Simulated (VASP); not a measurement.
A run of VASP 6.6.1:

The input INCAR:

```
PREC = Accurate
ENCUT = 520
EDIFF = 1E-7
ISMEAR = 0
SIGMA = 0.04
LREAL = F
LASPH = T
NELM = 100
ALGO = Fast
ISIF = 2
LWAVE = F
LCHARG = F
LDIPOL = T
IDIPOL = 3
DIPOL = 0.5 0.5 0.618
GGA = PS
IVDW = 12
NBANDS = 20
```

The input KPOINTS:

```
Automatic mesh
0
Gamma
  12 12 1
```

File POSCAR:

```
MoSeS
1.0
    3.1756095911      0.0000000000      0.0000000000
   -1.5878047956      2.7501585784      0.0000000000
    0.0000000000      0.0000000000     24.5400000000
S Mo Se
1 1 1
Direct
    0.0000000000      0.0000000000      0.5530631225
    0.3333333333      0.6666666667      0.6151782950
    0.0000000000      0.0000000000      0.6846364258
```

Potentials or basis: VASP PAW PBE potentials, release 64 (S, Mo_sv, Se).

Command:

```bash
$ cat potpaw_PBE.64/S/POTCAR potpaw_PBE.64/Mo_sv/POTCAR potpaw_PBE.64/Se/POTCAR > POTCAR
$ mpirun -np 1 vasp_std > vasp.out
```

Hardware: 1 thread of Intel(R) Xeon(R) Platinum 8488C (Sapphire Rapids) (shared host).

Q: Estimate the wall time of this run.

A: It took 110 s on 1 thread of Intel(R) Xeon(R) Platinum 8488C (Sapphire Rapids), with other jobs on the host, peak memory 0.38 GiB. Counts: scf iterations 25, k points 19.
